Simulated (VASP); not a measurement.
# LaS in VASP: further runs, part 2 of 2

VASP 6.6.1.

## (3) Single point, PBEsol

Contents of INCAR:

```
PREC     = Accurate       # precision mode
ENCUT    = 520            # plane-wave cutoff, eV
EDIFF    = 1E-7           # SCF threshold, eV
ISMEAR   = -1             # smearing method
SIGMA    = 0.1            # smearing width, eV
LREAL    = F              # projectors in reciprocal space
LASPH    = T              # aspherical terms in the spheres
NELM     = 80             # most SCF steps
ALGO     = Normal         # electronic algorithm
ISIF     = 2              # what is computed and relaxed
LWAVE    = F              # write WAVECAR
LCHARG   = T              # write CHGCAR
GGA      = PS             # functional
LELF     = T              # ELF
LVHAR    = T            
NBANDS   = 16             # bands
```

Contents of KPOINTS:

```
regular mesh
0
Gamma
  7 7 6
```

Contents of POSCAR:

```
LaS
1.0
    3.5147776164      0.0000000000      0.0000000000
    0.0000000000      3.5147776164      0.0000000000
    0.0000000000      0.0000000000      3.5289209033
La S
1 1
Direct
    0.0000000000      0.0000000000      0.0000000000
    0.5000000000      0.5000000000      0.5000000000
```

Potentials or basis: VASP PAW PBE potentials, release 64 (La, S).

The run is started by

```console
> cat potpaw_PBE.64/La/POTCAR potpaw_PBE.64/S/POTCAR > POTCAR
> mpirun -np 1 vasp_std > vasp.out
```

OUTCAR:

```text
PREC = Accurate
   ENCUT = 520
   EDIFF = 1E-7
   ISMEAR = -1
   LREAL = F
   LASPH = T
   NELM = 80
   ISIF = 2
   GGA = PS

 ion  position               nearest neighbor table
   1  0.000  0.000  0.000-   2 3.05   2 3.05   2 3.05   2 3.05   2 3.05   2 3.05   2 3.05   2 3.05

   2  0.500  0.500  0.500-   1 3.05   1 3.05   1 3.05   1 3.05   1 3.05   1 3.05   1 3.05   1 3.05

  LATTYP: Found a simple tetragonal cell.
 ALAT       =     3.5147776164
 C/A-ratio  =     1.0040239493

  Lattice vectors:

 A1 = (   3.5147776164,   0.0000000000,   0.0000000000)
 A2 = (   0.0000000000,   3.5147776164,   0.0000000000)
 A3 = (   0.0000000000,   0.0000000000,   3.5289209033)

Analysis of symmetry for initial positions (statically):
=====================================================================
 Subroutine PRICEL returns:
 Original cell was already a primitive cell.

 Routine SETGRP: Setting up the symmetry group for a
 simple tetragonal supercell.

 Subroutine GETGRP returns: Found 16 space group operations
 (whereof 16 operations were pure point group operations)
 out of a pool of 16 trial point group operations.

The static configuration has the point symmetry D_4h.

Analysis of symmetry for dynamics (positions and initial velocities):
=====================================================================
 Subroutine PRICEL returns:
 Original cell was already a primitive cell.

 Routine SETGRP: Setting up the symmetry group for a
 simple tetragonal supercell.

 Subroutine GETGRP returns: Found 16 space group operations
 (whereof 16 operations were pure point group operations)
 out of a pool of 16 trial point group operations.

The dynamic configuration has the point symmetry D_4h.

 Subroutine INISYM returns: Found 16 space group operations
 (whereof 16 operations are pure point group operations),
 and found     1 'primitive' translations
[... 105 lines left out ...]
   PSTRESS=    0.0 pullay stress
   NELECT =      17.0000    total number of electrons
   NUPDOWN=      -1.0000    fix difference up-down
   EMIN   =  10.00;   EMAX   =-10.00  energy-range for DOS
   EFERMI =   0.00;   METHOD = LEGACY
   ISMEAR =    -1;   SIGMA  =   0.10  broadening in eV -4-tet -1-fermi 0-gaus
   EFERMI_NEDOS =   21; number of points for ismear=-14 and -15
   IALGO  =     38    algorithm
   IMIX   =      4    mixing-type and parameters
     AMIX     =   0.40;   BMIX     =  1.00
     AMIX_MAG =   1.60;   BMIX_MAG =  1.00
  volume/ion in A,a.u.               =      21.80       147.10
  Fermi-wavevector in a.u.,A,eV,Ry     =   1.196039  2.260186 19.463253  1.430509
  Thomas-Fermi vector in A             =   2.331989
   LORBIT       =      0    0 simple, 1 ext, 2 COOP (PROOUT), +10 PAW based schemes
   GGA     = PS    functional components
   LHFCALC =     F    Hartree Fock is set to
   AEXX    =    0.0000 exact exchange contribution
   IVDW    =     0    specifies the selected vdW correction
   LEPSILON=     F    determine dielectric tensor
   LRPA    =     F    only Hartree local field effects (RPA)
 non-spin polarized calculation
  energy-cutoff  :      520.00
  volume of cell :       43.60
 maximum number of plane-waves:      1192
 NGX is ok and might be reduce to    28
   NGX = 13   NGY = 13   NGZ = 13

 number of electron      16.9999999 magnetization

 Free energy of the ion-electron system (eV)
  ---------------------------------------------------
  ext. energy  EPLUGINS =         0.00000000
  ---------------------------------------------------
  free energy    TOTEN  =       -13.65984847 eV

  energy without entropy =      -13.61368578  energy(sigma->0) =      -13.63676712

 E-fermi :  10.3321     XC(G=0): -10.9810

 val. band max:       10.3066260241   @ k =   0.2857   0.1429   0.1667
 cond. band min:      10.3449896394   @ k =   0.2857   0.0000   0.5000
 fundamental gap:      0.0383636153
 Fermi energy:        10.3320915085

 k-point     1 :       0.0000    0.0000    0.0000
  band No.  band energies     occupation
      1     -22.7284      2.00000
      2      -5.9287      2.00000
      3      -5.9053      2.00000
      4      -5.9053      2.00000
      5      -3.7258      2.00000
      6       7.8858      2.00000
[... 433 lines left out ...]
      3      -6.8167      2.00000
      4      -5.6203      2.00000
      5      -2.7675      2.00000
      6       5.6614      2.00000
[... 8 lines left out ...]
     15      12.4600      0.00000
     16      12.6899      0.00000

 [... further k-points ...]
[... 5 lines left out ...]
  --------------------------------------------------------------------------------------
  -------------------------------------------------------------------------------------
  Total       -0.0200089     -0.0200089     -0.0157858      0.0000000      0.0000000      0.0000000
  in kB       -0.7353544     -0.7353544     -0.5801503      0.0000000      0.0000000      0.0000000
  external PRESSURE =      -0.6836197 kB  Pullay stress =       0.0000000 kB

 VOLUME and BASIS-vectors are now :
 -----------------------------------------------------------------------------
  energy-cutoff  :      520.00
  volume of cell :       43.60
      direct lattice vectors                 reciprocal lattice vectors
     3.514777616  0.000000000  0.000000000     0.284513022  0.000000000  0.000000000
     0.000000000  3.514777616  0.000000000     0.000000000  0.284513022  0.000000000
     0.000000000  0.000000000  3.528920903     0.000000000  0.000000000  0.283372744

 POSITION                                       TOTAL-FORCE (eV/Angst)
 -----------------------------------------------------------------------------------
      0.00000      0.00000      0.00000         0.000000      0.000000      0.000000
      1.75739      1.75739      1.76446         0.000000      0.000000      0.000000
 -----------------------------------------------------------------------------------
    total drift:                                0.000000      0.000000      0.000000

  FREE ENERGIE OF THE ION-ELECTRON SYSTEM (eV)
  ---------------------------------------------------
  free  energy   TOTEN  =       -13.6598484678 eV

  energy  without entropy=      -13.6136857813  energy(sigma->0) =      -13.63676712
```

OSZICAR:

```text
N       E                     dE             d eps       ncg     rms          rms(c)
DAV:   1     0.130190599745E+03    0.13019E+03   -0.60525E+03  1312   0.143E+03
DAV:   2     0.147081833422E+01   -0.12872E+03   -0.11224E+03  1448   0.211E+02
DAV:   3    -0.129476081848E+02   -0.14418E+02   -0.14003E+02  1848   0.962E+01
DAV:   4    -0.136901267197E+02   -0.74252E+00   -0.72688E+00  2096   0.176E+01
DAV:   5    -0.137230823068E+02   -0.32956E-01   -0.31528E-01  1824   0.277E+00    0.504E+00
DAV:   6    -0.136722478918E+02    0.50834E-01   -0.12463E-01  2120   0.195E+00    0.319E+00
DAV:   7    -0.136576413191E+02    0.14607E-01   -0.25516E-02  1736   0.120E+00    0.671E-01
DAV:   8    -0.136586319488E+02   -0.99063E-03   -0.69303E-03  2088   0.649E-01    0.155E-01
DAV:   9    -0.136594758982E+02   -0.84395E-03   -0.29402E-03  1688   0.335E-01    0.114E-01
DAV:  10    -0.136597775711E+02   -0.30167E-03   -0.13930E-03  2224   0.203E-01    0.395E-02
DAV:  11    -0.136598454118E+02   -0.67841E-04   -0.42311E-04  1728   0.128E-01    0.217E-02
DAV:  12    -0.136598439423E+02    0.14694E-05   -0.61512E-05  2312   0.764E-02    0.144E-02
DAV:  13    -0.136598466769E+02   -0.27346E-05   -0.10095E-05  1936   0.231E-02    0.862E-03
DAV:  14    -0.136598484218E+02   -0.17449E-05   -0.14981E-05  1984   0.263E-02    0.150E-03
DAV:  15    -0.136598484624E+02   -0.40551E-07   -0.11194E-06  1768   0.663E-03    0.168E-03
DAV:  16    -0.136598484678E+02   -0.54731E-08   -0.27214E-08   792   0.126E-03
   1 F= -.13659848E+02 E0= -.13636767E+02  d E =-.461627E-01
```

stdout:

```text
POSCAR found type information on POSCAR LaS
 POSCAR found :  2 types and       2 ions
 scaLAPACK will be used
 -----------------------------------------------------------------------------
|                                                                             |
|                                                                             |
|     You enforced a specific xc type in the INCAR file but a different       |
|     I HOPE YOU KNOW WHAT YOU ARE DOING!                                     |
|                                                                             |
 -----------------------------------------------------------------------------

 LDA part: xc-table for (Slater+PW92), standard interpolation
 POSCAR, INCAR and KPOINTS ok, starting setup
 FFT: planning ... GRIDC
 FFT: planning ... GRID_SOFT
 FFT: planning ... GRID
 WAVECAR not read
 entering main loop
```

Run time: 30 s. Hardware: 1 thread of Intel Xeon Platinum 8488C (Sapphire Rapids), shared host; peak memory 0.18 GiB.

Results:

```yaml
Free_energy: -13.6598 eV
Pressure: -0.1 GPa
Band_gap_on_the_k_mesh: zero (an odd number of electrons leaves a band half filled)
```

Levels at points of the mesh, in eV from the Fermi level:
```csv
k point,band 7,band 8,band 9,band 10,band 11,band 12
"(0.00, 0.00, 0.00)",-2.41,-2.41,-1.83,-1.82,1.83,1.84
"(0.00, 0.00, 0.50)",-3.34,-3.34,-0.58,0.94,1.68,1.84
```

Caveat: the PAW data sets were made with another functional, which shifts forces and pressure a little; spin-orbit coupling is left out, which moves the levels of the heavy elements.

## (4) Relaxation of cell and atoms, PBEsol

This run uses another cell than the first one, of 23.33 Å³/atom.

Contents of INCAR:

```
ALGO = Normal
EDIFF = 1E-6
EDIFFG = -0.03
ENCUT = 600
GGA = PS
IBRION = 2
ISIF = 3
ISMEAR = -1
LASPH = True
LCHARG = False
LREAL = False
LWAVE = False
NELM = 100
NSW = 80
PREC = Accurate
SIGMA = 0.1
```

Contents of KPOINTS:

```
k-points
0
Gamma
  7 7 7
```

Contents of POSCAR:

```
LaS
1.0
    3.6000000000      0.0000000000      0.0000000000
    0.0000000000      3.6000000000      0.0000000000
    0.0000000000      0.0000000000      3.6000000000
La S
1 1
Direct
    0.0000000000      0.0000000000      0.0000000000
    0.5000000000      0.5000000000      0.5000000000
```

The run is started by

```console
> cat potpaw_PBE.64/La/POTCAR potpaw_PBE.64/S/POTCAR > POTCAR
> mpirun -np 1 vasp_std > vasp.out
```

Run time: 38 s. Hardware: 1 thread of Intel Xeon Platinum 8488C (Sapphire Rapids), shared host; peak memory 0.19 GiB.

It converged, with:

| Quantity | Value |
| --- | --- |
| Free energy | -13.6695 eV |
| Relaxed volume | 21.78 Å³/atom |
| Relaxed cell | a = 3.519 Å, b = 3.519 Å, c = 3.519 Å, α = 90.00°, β = 90.00°, γ = 90.00° |
| Space group after relaxing (to 0.1 Å) | Pm-3m (No. 221) |
| Energy gained by relaxing | 27.0 meV/atom |
| Ionic steps | 3 |
| Pressure after relaxing | 0.0 GPa |
| Band gap on the k mesh | zero (an odd number of electrons leaves a band half filled) |

Step by step:
```csv
step,energy change (eV),largest force (eV/Å),pressure (GPa),volume (Å³)
1,0.0000,0.0000,-5.30,46.66
2,-0.0294,0.0000,4.31,41.64
3,-0.0540,0.0000,-0.04,43.57
```

Final structure:
```
La S
1.0
     3.51868    0.00000    0.00000
     0.00000    3.51868    0.00000
     0.00000    0.00000    3.51868
La S
1 1
Direct
  0.00000 0.00000 0.00000
  0.50000 0.50000 0.50000
```

Levels at points of the mesh, in eV from the Fermi level:
```tsv
k point	band 5	band 6	band 7	band 8	band 9	band 10	band 11	band 12
(0.00, 0.00, 0.00)	-14.07	-2.43	-2.43	-2.43	-1.84	-1.84	1.82	1.82
```

Caveat: the PAW data sets were made with another functional, which shifts forces and pressure a little; spin-orbit coupling is left out, which moves the levels of the heavy elements.

## (5) Summary

```tsv
task	cell	k mesh	cutoff (eV)	gap on the mesh (eV)	pressure (GPa)
single point	a = 3.518 Å, 2 atoms	7 × 7 × 7	520	none	-0.1
single point	a = 3.515, b = 3.515, c = 3.529 Å, 2 atoms	7 × 7 × 6	520	none	-0.1
relaxation of cell and atoms	relaxed from a = 3.600 Å, 2 atoms	7 × 7 × 7	600	none	0.0
```

Alike in all rows: level PBEsol; potentials or basis VASP PAW PBE potentials, release 64 (La, S); no spin polarisation; smearing fermi-dirac 0.1 eV.

Caveats: the PAW data sets were made with another functional, which shifts forces and pressure a little; spin-orbit coupling is left out, which moves the levels of the heavy elements.

Absolute energies hang on the potentials; compare differences alone.
